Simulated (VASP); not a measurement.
Method: PBE GGA, VASP's PBE PAW potentials (set 64) (plane waves; VASP).

The input files of a VASP run:

**POSCAR**
```
Na
1
   -2.0793998238     2.0793998238     2.0793998238
    2.0793998238    -2.0793998238     2.0793998238
    2.0793998238     2.0793998238    -2.0793998238
Na
1
Direct
  0.0000000000   0.0000000000   0.0000000000
```

File KPOINTS:
```
Automatic mesh
0
Gamma
11 11 11
0 0 0
```

### INCAR
```
IBRION = 2   # conjugate gradients
SYSTEM = Na
SIGMA = 0.1
NSW = 60
ISMEAR = 1   # Methfessel-Paxton
ISIF = 3
ALGO = Normal   # blocked Davidson
GGA = PE   # PBE
LREAL = F   # projection in real space or not
PREC = Accurate
ENCUT = 400   # plane-wave cut-off (eV)
EDIFFG = -0.01   # ionic stop
LASPH = T
LWAVE = F
LCHARG = F
EDIFF = 1E-6   # SCF stop (eV)
NELM = 100   # most electronic steps
```

POTCAR, in this order: Na_pv (PBE.64 set). Program: vasp_std.

What VASP printed:

### OSZICAR
```
       N       E                     dE             d eps       ncg     rms          rms(c)
DAV:   1     0.165194245711E+02    0.16519E+02   -0.35652E+03   819   0.701E+02
DAV:   2    -0.983874316509E+00   -0.17503E+02   -0.17498E+02   826   0.129E+02
DAV:   3    -0.131071900514E+01   -0.32684E+00   -0.32685E+00   980   0.248E+01
DAV:   4    -0.131386204581E+01   -0.31430E-02   -0.31430E-02   987   0.217E+00
DAV:   5    -0.131389851097E+01   -0.36465E-04   -0.36465E-04  1001   0.188E-01    0.210E-01
DAV:   6    -0.131356209707E+01    0.33641E-03   -0.55549E-04   910   0.378E-01    0.141E-01
DAV:   7    -0.131331960435E+01    0.24249E-03   -0.11046E-03   882   0.443E-01    0.152E-02
DAV:   8    -0.131331256055E+01    0.70438E-05   -0.44554E-05   966   0.149E-01    0.272E-03
DAV:   9    -0.131331257067E+01   -0.10113E-07   -0.29316E-07   483   0.947E-03
   1 F= -.13133126E+01 E0= -.13131902E+01  d E =-.131331E+01
```

OUTCAR:
```
------------------------ aborting loop because EDIFF is reached ----------------------------------------
  FORCE on cell =-STRESS in cart. coord.  units (eV):
  Direction    XX          YY          ZZ          XY          YZ          ZX
  --------------------------------------------------------------------------------------
  Total       -0.0007317     -0.0007317     -0.0007317     -0.0000000      0.0000000      0.0000000
  in kB       -0.0325973     -0.0325973     -0.0325973     -0.0000000      0.0000000      0.0000000
  external PRESSURE =      -0.0325973 kB  Pullay stress =       0.0000000 kB
  volume of cell :       35.96
      direct lattice vectors                 reciprocal lattice vectors
    -2.079399824  2.079399824  2.079399824     0.000000000  0.240453997  0.240453997
     2.079399824 -2.079399824  2.079399824     0.240453997  0.000000000  0.240453997
     2.079399824  2.079399824 -2.079399824     0.240453997  0.240453997  0.000000000
 POSITION                                       TOTAL-FORCE (eV/Angst)
 -----------------------------------------------------------------------------------
      0.00000      0.00000      0.00000        -0.000000     -0.000000      0.000000
 -----------------------------------------------------------------------------------
    total drift:                               -0.000000      0.000000      0.000000
  FREE ENERGIE OF THE ION-ELECTRON SYSTEM (eV)
  ---------------------------------------------------
  free  energy   TOTEN  =        -1.3133125707 eV

  energy  without entropy=       -1.3129454094  energy(sigma->0) =       -1.31319018

 reached required accuracy - stopping structural energy minimisation
```
(Selected blocks of OUTCAR.)

The compound is Na in the bcc structure. It was relaxed first, which changed the volume by -7 %. The start is the result of an earlier pass.
